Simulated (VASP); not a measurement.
# NbW in VASP: notebook

Runs on NbW. Level: PBE. Tasks: single point.

Everything below comes from runs of VASP 6.6.1. Logs are shortened: lines on timing, memory, paths and dates and some standing lists are left out, and cuts for length are marked.

## Step 1: The cell of the first run

Symmetry: Fm-3m, No. 225, cubic system. The conventional cell has a = 5.237 Å, b = 5.237 Å, c = 5.237 Å, α = 90.00°, β = 90.00°, γ = 90.00°. Nb (site symmetry m-3m) has 6 W at 2.62 Å within 3.5 Å. Within 3.5 Å of W (site symmetry m-3m) lie 6 Nb at 2.62 Å.

## Step 2: Single point, PBE (17.96 Å³/atom)

INCAR

```
SYSTEM = NbW
PREC     = Accurate       ! precision mode
ENCUT    = 500            ! plane-wave cutoff, eV
EDIFF    = 1E-6           ! SCF threshold, eV
ISMEAR   = -1             ! smearing method
SIGMA    = 0.05           ! smearing width, eV
LREAL    = .False.        ! projectors in reciprocal space
LASPH    = .True.         ! aspherical terms in the spheres
NELM     = 120            ! most SCF steps
ALGO     = Normal         ! electronic algorithm
ISIF     = 2              ! what is computed and relaxed
LWAVE    = .False.        ! write WAVECAR
LCHARG   = .False.        ! write CHGCAR
GGA      = PE             ! functional
NBANDS   = 20             ! bands
GGA_COMPAT= .False.
```

KPOINTS

```
Automatic mesh
0
Gamma
  9 9 9
  0 0 0
```

POSCAR

```
NbW
1.0
    0.0000000000      2.6187114400      2.6187114400
    2.6187114400      0.0000000000      2.6187114400
    2.6187114400      2.6187114400      0.0000000000
Nb W
1 1
Direct
    0.0000000000      0.0000000000      0.0000000000
    0.5000000000      0.5000000000      0.5000000000
```

Potentials or basis: VASP PAW PBE potentials, release 64 (Nb_sv, W_sv).

Started as:

```sh
cat potpaw_PBE.64/Nb_sv/POTCAR potpaw_PBE.64/W_sv/POTCAR > POTCAR
mpirun -np 1 vasp_std > vasp.out
```

OUTCAR:

```text
SYSTEM = NbW
   PREC = Accurate
   ENCUT = 500
   EDIFF = 1E-6
   ISMEAR = -1
   LREAL = .False.
   LASPH = .True.
   NELM = 120
   ISIF = 2
   GGA = PE

 ion  position               nearest neighbor table
   1  0.000  0.000  0.000-   2 2.62   2 2.62   2 2.62   2 2.62   2 2.62   2 2.62
   2  0.500  0.500  0.500-   1 2.62   1 2.62   1 2.62   1 2.62   1 2.62   1 2.62

  LATTYP: Found a face centered cubic cell.
 ALAT       =     5.2374228800

  Lattice vectors:

 A1 = (   0.0000000000,   2.6187114400,   2.6187114400)
 A2 = (   2.6187114400,   0.0000000000,   2.6187114400)
 A3 = (   2.6187114400,   2.6187114400,   0.0000000000)

Analysis of symmetry for initial positions (statically):
=====================================================================
 Subroutine PRICEL returns:
 Original cell was already a primitive cell.

 Routine SETGRP: Setting up the symmetry group for a
 face centered cubic supercell.

 Subroutine GETGRP returns: Found 48 space group operations
 (whereof 48 operations were pure point group operations)
 out of a pool of 48 trial point group operations.

The static configuration has the point symmetry O_h .

Analysis of symmetry for dynamics (positions and initial velocities):
=====================================================================
 Subroutine PRICEL returns:
 Original cell was already a primitive cell.

 Routine SETGRP: Setting up the symmetry group for a
 face centered cubic supercell.

 Subroutine GETGRP returns: Found 48 space group operations
 (whereof 48 operations were pure point group operations)
 out of a pool of 48 trial point group operations.

The dynamic configuration has the point symmetry O_h .

 Subroutine INISYM returns: Found 48 space group operations
 (whereof 48 operations are pure point group operations),
 and found     1 'primitive' translations

----------------------------------------------------------------------------------------

                                     Primitive cell

  volume of cell :      35.9164

  direct lattice vectors                    reciprocal lattice vectors
     0.000000000  2.618711440  2.618711440    -0.190933599  0.190933599  0.190933599
     2.618711440  0.000000000  2.618711440     0.190933599 -0.190933599  0.190933599
     2.618711440  2.618711440  0.000000000     0.190933599  0.190933599 -0.190933599

  length of vectors
     3.703417234  3.703417234  3.703417234     0.330706694  0.330706694  0.330706694

  position of ions in fractional coordinates (direct lattice)
     0.000000000  0.000000000  0.000000000
     0.500000000  0.500000000  0.500000000

  ion indices of the primitive-cell ions
   primitive index   ion index
                 1           1
                 2           2

----------------------------------------------------------------------------------------

 KPOINTS: Automatic mesh

Automatic generation of k-mesh.
 Grid dimensions read from file:
 generate k-points for:    9    9    9

 Generating k-lattice:

  Cartesian coordinates                     Fractional coordinates (reciprocal lattice)
    -0.021214844  0.021214844  0.021214844     0.111111111  0.000000000  0.000000000
     0.021214844 -0.021214844  0.021214844     0.000000000  0.111111111  0.000000000
     0.021214844  0.021214844 -0.021214844     0.000000000  0.000000000  0.111111111

  Length of vectors
     0.036745188  0.036745188  0.036745188

  Shift w.r.t. Gamma in fractional coordinates (k-lattice)
     0.000000000  0.000000000  0.000000000

 Subroutine IBZKPT returns following result:
 ===========================================

 Found     35 irreducible k-points:

 Following reciprocal coordinates:
            Coordinates               Weight
  0.000000  0.000000  0.000000      1.000000
  0.111111  0.000000  0.000000      8.000000
  0.222222  0.000000  0.000000      8.000000
  0.333333  0.000000  0.000000      8.000000
  0.444444  0.000000  0.000000      8.000000
  0.111111  0.111111  0.000000      6.000000
[... 16 lines left out ...]
 -0.333333  0.333333  0.000000     12.000000
  0.444444  0.444444  0.000000      6.000000
 [... further k-points ...]
   k-points           NKPTS =     35   k-points in BZ     NKDIM =     35   number of bands    NBANDS=     20
   number of dos      NEDOS =    301   number of ions     NIONS =      2
   total plane-waves  NPLWV =  21952
   dimension x,y,z NGX =    28 NGY =   28 NGZ =   28
   dimension x,y,z NGXF=    56 NGYF=   56 NGZF=   56
   ions per type =               1   1
   NGX,Y,Z   is equivalent  to a cutoff of  12.57, 12.57, 12.57 a.u.
   NGXF,Y,Z  is equivalent  to a cutoff of  25.14, 25.14, 25.14 a.u.
 SYSTEM =  NbW
   PREC   = accura    normal or accurate (medium, high low for compatibility)
   ISTART =      0    job   : 0-new  1-cont  2-samecut
   ICHARG =      2    charge: 1-file 2-atom 10-const
   ISPIN  =      1    spin polarized calculation?
   LNONCOLLINEAR =      F non collinear calculations
   LSORBIT =      F    spin-orbit coupling
   LASPH  =      T    aspherical Exc in radial PAW
   ENCUT  =  500.0 eV  36.75 Ry    6.06 a.u.   6.75  6.75  6.75*2*pi/ulx,y,z
   NELM   =    120;   NELMIN=  2; NELMDL= -5     # of ELM steps
   EDIFF  = 0.1E-05   stopping-criterion for ELM
   LREAL  =      F    real-space projection
   EDIFFG = 0.1E-04   stopping-criterion for IOM
   NSW    =      0    number of steps for IOM
   IBRION =     -1    ionic relax: 0-MD 1-quasi-New 2-CG
   NFREE  =      0    steps in history (QN), initial steepest desc. (CG)
   ISIF   =      2    stress and relaxation
   ISYM   =      2    0-nonsym 1-usesym 2-fastsym
   POTIM  = 0.5000    time-step for ionic-motion
   TEBEG  =    0.0;   TEEND  =   0.0 temperature during run
   PSTRESS=    0.0 pullay stress
   NELECT =      27.0000    total number of electrons
   NUPDOWN=      -1.0000    fix difference up-down
   EMIN   =  10.00;   EMAX   =-10.00  energy-range for DOS
   EFERMI =   0.00;   METHOD = LEGACY
   ISMEAR =    -1;   SIGMA  =   0.05  broadening in eV -4-tet -1-fermi 0-gaus
   EFERMI_NEDOS =   21; number of points for ismear=-14 and -15
   IALGO  =     38    algorithm
   IMIX   =      4    mixing-type and parameters
     AMIX     =   0.40;   BMIX     =  1.00
     AMIX_MAG =   1.60;   BMIX_MAG =  1.00
  volume/ion in A,a.u.               =      17.96       121.19
  Fermi-wavevector in a.u.,A,eV,Ry     =   1.488556  2.812963 30.147766  2.215798
  Thomas-Fermi vector in A             =   2.601576
   LORBIT       =      0    0 simple, 1 ext, 2 COOP (PROOUT), +10 PAW based schemes
   GGA     = PE    functional components
   LHFCALC =     F    Hartree Fock is set to
   AEXX    =    0.0000 exact exchange contribution
   IVDW    =     0    specifies the selected vdW correction
   LEPSILON=     F    determine dielectric tensor
   LRPA    =     F    only Hartree local field effects (RPA)
 non-spin polarized calculation
  energy-cutoff  :      500.00
  volume of cell :       35.92
 maximum number of plane-waves:       941
   NGX = 13   NGY = 13   NGZ = 13

 number of electron      26.9999998 magnetization

 Free energy of the ion-electron system (eV)
  ---------------------------------------------------
  ext. energy  EPLUGINS =         0.00000000
  ---------------------------------------------------
  free energy    TOTEN  =       -20.71467116 eV

  energy without entropy =      -20.70732219  energy(sigma->0) =      -20.71099667

 E-fermi :  10.3407     XC(G=0): -12.6007

 val. band max:       10.2692017145   @ k =   0.3333   0.3333   0.0000
 cond. band min:      10.3821763111   @ k =  -0.4444   0.2222   0.1111
 fundamental gap:      0.1129745966
 Fermi energy:        10.3407162704

 k-point     1 :       0.0000    0.0000    0.0000
  band No.  band energies     occupation
      1     -63.2008      2.00000
      2     -44.0688      2.00000
      3     -27.5012      2.00000
      4     -27.5012      2.00000
      5     -27.5012      2.00000
      6     -20.1092      2.00000
[... 12 lines left out ...]
     19      18.7002      0.00000
     20      18.7002      0.00000

 k-point     2 :       0.1111    0.0000    0.0000
  band No.  band energies     occupation
      1     -63.2003      2.00000
      2     -44.0688      2.00000
      3     -27.5029      2.00000
      4     -27.4997      2.00000
      5     -27.4997      2.00000
      6     -20.1365      2.00000
[... 12 lines left out ...]
     19      17.6445      0.00000
     20      18.2806      0.00000

 k-point     3 :       0.2222    0.0000    0.0000
  band No.  band energies     occupation
      1     -63.1992      2.00000
      2     -44.0687      2.00000
      3     -27.5074      2.00000
      4     -27.4959      2.00000
      5     -27.4959      2.00000
      6     -20.2050      2.00000
[... 12 lines left out ...]
     19      15.7094      0.00000
     20      19.0873      0.00000

 k-point     4 :       0.3333    0.0000    0.0000
  band No.  band energies     occupation
      1     -63.1981      2.00000
      2     -44.0686      2.00000
      3     -27.5126      2.00000
      4     -27.4915      2.00000
      5     -27.4915      2.00000
      6     -20.2815      2.00000
[... 12 lines left out ...]
     19      13.7871      0.00000
     20      16.4298      0.00000

 k-point     5 :       0.4444    0.0000    0.0000
  band No.  band energies     occupation
      1     -63.1972      2.00000
      2     -44.0685      2.00000
      3     -27.5160      2.00000
      4     -27.4886      2.00000
      5     -27.4886      2.00000
      6     -20.3306      2.00000
[... 12 lines left out ...]
     19      12.4990      0.00000
     20      14.3932      0.00000
[... 353 lines left out ...]
      6     -20.2009      2.00000
[... 12 lines left out ...]
     19      16.3652      0.00000
     20      17.0926      0.00000

 k-point    22 :      -0.4444    0.3333    0.0000
  band No.  band energies     occupation
      1     -63.1962      2.00000
      2     -44.0611      2.00000
      3     -27.6019      2.00000
      4     -27.5393      2.00000
      5     -27.5314      2.00000
      6     -20.1992      2.00000
[... 12 lines left out ...]
     19      14.7996      0.00000
     20      15.1855      0.00000

 k-point    23 :      -0.3333    0.3333    0.0000
  band No.  band energies     occupation
      1     -63.1963      2.00000
      2     -44.0628      2.00000
      3     -27.5927      2.00000
      4     -27.5267      2.00000
      5     -27.5123      2.00000
      6     -20.2549      2.00000
[... 12 lines left out ...]
     19      14.0052      0.00000
     20      16.0067      0.00000

 k-point    24 :       0.4444    0.4444    0.0000
  band No.  band energies     occupation
      1     -63.1961      2.00000
      2     -44.0589      2.00000
      3     -27.6183      2.00000
      4     -27.5535      2.00000
      5     -27.5535      2.00000
      6     -20.1643      2.00000
[... 12 lines left out ...]
     19      16.6351      0.00000
     20      16.6351      0.00000

 [... further k-points ...]

------------------------ aborting loop because EDIFF is reached ----------------------------------------

  FORCE on cell =-STRESS in cart. coord.  units (eV):
  Direction    XX          YY          ZZ          XY          YZ          ZX
  --------------------------------------------------------------------------------------
  -------------------------------------------------------------------------------------
  Total        3.0251078      3.0251078      3.0251078      0.0000000     -0.0000000      0.0000000
  in kB      134.9455293    134.9455293    134.9455293      0.0000000     -0.0000000      0.0000000
  external PRESSURE =     134.9455293 kB  Pullay stress =       0.0000000 kB

 VOLUME and BASIS-vectors are now :
 -----------------------------------------------------------------------------
  energy-cutoff  :      500.00
  volume of cell :       35.92
      direct lattice vectors                 reciprocal lattice vectors
     0.000000000  2.618711440  2.618711440    -0.190933599  0.190933599  0.190933599
     2.618711440  0.000000000  2.618711440     0.190933599 -0.190933599  0.190933599
     2.618711440  2.618711440  0.000000000     0.190933599  0.190933599 -0.190933599

 POSITION                                       TOTAL-FORCE (eV/Angst)
 -----------------------------------------------------------------------------------
      0.00000      0.00000      0.00000         0.000000      0.000000      0.000000
      2.61871      2.61871      2.61871        -0.000000     -0.000000     -0.000000
 -----------------------------------------------------------------------------------
    total drift:                                0.000000      0.000000      0.000000

  FREE ENERGIE OF THE ION-ELECTRON SYSTEM (eV)
  ---------------------------------------------------
  free  energy   TOTEN  =       -20.7146711602 eV

  energy  without entropy=      -20.7073221869  energy(sigma->0) =      -20.71099667
```

Wall time 34 s (1 thread of Intel Xeon (Emerald Rapids), shared host); peak memory 0.17 GiB.

Results:

```
Free energy            : -20.7147 eV
Pressure               : 13.5 GPa
Band gap on the k mesh : zero (an odd number of electrons rules out a gap without spin polarisation)
```

Caveat: the cell stands under pressure; spin-orbit coupling is left out, which moves the levels of the heavy elements.

## Step 3: Single point, PBE (18.34 Å³/atom)

This run uses another cell than the first one, of 18.34 Å³/atom.

INCAR

```
SYSTEM = NbW
  PREC = Accurate
  ENCUT = 500
  EDIFF = 1E-6
  ISMEAR = -1
  SIGMA = 0.05
  LREAL = .False.
  LASPH = .True.
  NELM = 120
  ALGO = Normal
  ISIF = 2
  LWAVE = .False.
  LCHARG = .False.
  GGA = PE
  NBANDS = 20
  GGA_COMPAT = .False.
```

KPOINTS

```
regular mesh
0
Gamma
  9 9 9
  0 0 0
```

POSCAR

```
NbW
1.0
    0.0000000000      2.6371536775      2.6371536775
    2.6371536775      0.0000000000      2.6371536775
    2.6371536775      2.6371536775      0.0000000000
Nb W
1 1
Direct
    0.0000000000      0.0000000000      0.0000000000
    0.5000000000      0.5000000000      0.5000000000
```

Potentials or basis: VASP PAW PBE potentials, release 64 (Nb_sv, W_sv).

Started as:

```sh
cat potpaw_PBE.64/Nb_sv/POTCAR potpaw_PBE.64/W_sv/POTCAR > POTCAR
mpirun -np 1 vasp_std > vasp.out
```

Run time: 26 s. Hardware: 1 thread of Intel Xeon 8481C, shared host; peak memory 0.17 GiB.

Results (log left out):

```yaml
Free_energy: -20.7688 eV
Pressure: 8.9 GPa
Band_gap_on_the_k_mesh: zero (an odd number of electrons rules out a gap without spin polarisation)
```

Levels at points of the mesh, in eV from the Fermi level:
```
           k point  band 10  band 11  band 12  band 13  band 14  band 15  band 16  band 17  band 18  band 19
(0.00, 0.00, 0.00)    -3.63    -3.63    -3.27    -3.27    -3.27     5.30     5.30     5.30     7.43     8.12
```

Caveat: the cell stands under pressure; spin-orbit coupling is left out, which moves the levels of the heavy elements.

## Step 4: Single point, PBE (19.49 Å³/atom)

This run uses another cell than the first one, of 19.49 Å³/atom.

INCAR

```
PREC     = Accurate       # precision mode
ENCUT    = 500            # plane-wave cutoff, eV
EDIFF    = 1E-6           # SCF threshold, eV
ISMEAR   = -1             # smearing method
SIGMA    = 0.05           # smearing width, eV
LREAL    = F              # projectors in reciprocal space
LASPH    = T              # aspherical terms in the spheres
NELM     = 120            # most SCF steps
ALGO     = Normal         # electronic algorithm
ISIF     = 2              # what is computed and relaxed
LWAVE    = F              # write WAVECAR
LCHARG   = F              # write CHGCAR
GGA      = PE             # functional
NBANDS   = 20             # bands
GGA_COMPAT= F
```

KPOINTS

```
regular mesh
0
Gamma
  9 9 9
```

POSCAR

```
NbW
1.0
    0.0000000000      2.6909879406      2.6909879406
    2.6909879406      0.0000000000      2.6909879406
    2.6909879406      2.6909879406      0.0000000000
Nb W
1 1
Direct
    0.0000000000      0.0000000000      0.0000000000
    0.5000000000      0.5000000000      0.5000000000
```

Started as:

```sh
cat potpaw_PBE.64/Nb_sv/POTCAR potpaw_PBE.64/W_sv/POTCAR > POTCAR
mpirun -np 1 vasp_std > vasp.out
```

It took 15 s on 1 thread of Intel Xeon 8481C, shared host; peak memory 0.17 GiB.

It converged, with:

```
Free energy            : -20.8150 eV
Pressure               : -2.2 GPa
Band gap on the k mesh : zero (an odd number of electrons rules out a gap without spin polarisation)
```

Levels at points of the mesh, in eV from the Fermi level:
```csv
k point,band 10,band 11,band 12,band 13,band 14,band 15,band 16,band 17,band 18,band 19
"(0.00, 0.00, 0.00)",-3.38,-3.38,-2.99,-2.99,-2.99,4.89,4.89,4.89,7.46,7.46
```

Caveat: spin-orbit coupling is left out, which moves the levels of the heavy elements.

## Step 5: Single point, PBE (atoms moved at random)

INCAR

```
SYSTEM = NbW
PREC = Accurate
ENCUT = 500
EDIFF = 1E-6
ISMEAR = -1
SIGMA = 0.05
LREAL = .False.
LASPH = .True.
NELM = 120
ALGO = Normal
ISIF = 2
LWAVE = .False.
LCHARG = .False.
GGA = PE
NBANDS = 20
GGA_COMPAT = .False.
```

KPOINTS

```
regular mesh
0
Gamma
  9 9 9
  0 0 0
```

POSCAR

```
NbW
1.0
    0.0000000000      2.6732835600      2.6732835600
    2.6732835600      0.0000000000      2.6732835600
    2.6732835600      2.6732835600      0.0000000000
Nb W
1 1
Direct
   -0.0109990000      0.0011250000      0.0137250000
    0.4912340000      0.4959000000      0.5014940000
```

Started as:

```sh
cat potpaw_PBE.64/Nb_sv/POTCAR potpaw_PBE.64/W_sv/POTCAR > POTCAR
mpirun -np 1 vasp_std > vasp.out
```

Run time: 3.2 min. Hardware: 1 thread of Intel Xeon 8481C, shared host; peak memory 0.37 GiB.

Results (log left out):

```yaml
Free_energy: -20.7948 eV
Pressure: 1.3 GPa
Largest_force: 0.816 eV/Å
Band_gap_on_the_k_mesh: zero (an odd number of electrons rules out a gap without spin polarisation)
```

Forces on the atoms (eV/Å):
```
Nb  -0.700 -0.401 -0.120
W    0.700  0.401  0.120
```

Stress tensor (GPa, compression positive):
```
 1.56 -0.05 -0.02
-0.05  1.28 -0.01
-0.02 -0.01  1.15
```

Levels at points of the mesh, in eV from the Fermi level:
| k point | band 10 | band 11 | band 12 | band 13 | band 14 | band 15 | band 16 | band 17 |
| --- | --- | --- | --- | --- | --- | --- | --- | --- |
| (0.00, 0.00, 0.00) | -3.45 | -3.45 | -3.08 | -3.07 | -3.07 | 4.97 | 5.02 | 5.03 |

Caveat: the cell differs from its parent crystal (atoms moved at random); spin-orbit coupling is left out, which moves the levels of the heavy elements.

## Step 6: Overview

```csv
cell,gap on the mesh (eV),pressure (GPa)
"a = 3.703 Å, angles 60.0°, 2 atoms, atomic positions A",none,13.5
"a = 3.729 Å, angles 60.0°, 2 atoms, atomic positions A",none,8.9
"a = 3.806 Å, angles 60.0°, 2 atoms, atomic positions A",none,-2.2
"a = 3.781 Å, angles 60.0°, 2 atoms, atomic positions B",none,1.3
```

Alike in all rows: task single point; level PBE; potentials or basis VASP PAW PBE potentials, release 64 (Nb_sv, W_sv); no spin polarisation; k mesh 9 × 9 × 9; cutoff (eV) 500; smearing fermi-dirac 0.05 eV.

Caveats: spin-orbit coupling is left out, which moves the levels of the heavy elements; the cell stands under pressure (at least some runs).

Total energies depend on the potentials used, so only differences within one code and one set of settings carry meaning.

The gap in the log of VASP goes by the Fermi energy; the results here count the filled bands.